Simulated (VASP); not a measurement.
CoGa (CsCl type) is relaxed at rising pressure, each step from the one before. Symmetry mostly holds the structure type, and other phases were not tried. The k-mesh is the same at every pressure.

Given:

CoGa is modelled in the cubic space group Pm-3m (No. 221), the CsCl type structure, Pearson symbol cP2. Cell: a = b = c = 2.8823 Å, α = β = γ = 90.00°. Ga on 1b sees 8 Co at 2.496 Å and 6 Ga at 2.882 Å. Co on 1a is coordinated by 8 Ga at 2.496 Å and 6 Co at 2.882 Å. (Neighbours: up to the widest gap in distance over summed covalent radii, below 1.35, at either atom.)

Method: PBE GGA, VASP's PBE PAW potentials (set 64) (plane waves; VASP 6.6.1). Settings: 500 eV cut-off, 13×13×13 Γ-centred mesh, first-order Methfessel-Paxton smearing of 0.10 eV, potentials Ga_d Co.

| P (GPa) | V (Å³/atom) | H − H(0) (eV/atom) | space group | gap on the mesh (eV) | k-mesh |
|---|---|---|---|---|---|
| 0 | 11.97 | 0.000 | Pm-3m | 0.00 | 13×13×13 |
| 5 | 11.66 | 0.369 | Pm-3m | 0.00 | 13×13×13 |
| 10 | 11.39 | 0.728 | Pm-3m | 0.00 | 13×13×13 |
| 20 | 10.94 | 1.424 | Pm-3m | 0.00 | 13×13×13 |
| 30 | 10.56 | 2.094 | Pm-3m | 0.00 | 13×13×13 |
| 45 | 10.10 | 3.061 | Pm-3m | 0.00 | 13×13×13 |

Pressures at which the relaxation failed are left out.

The compound is CoGa in the CsCl type structure. The run is not spin-polarised, so no magnetic state was tried.
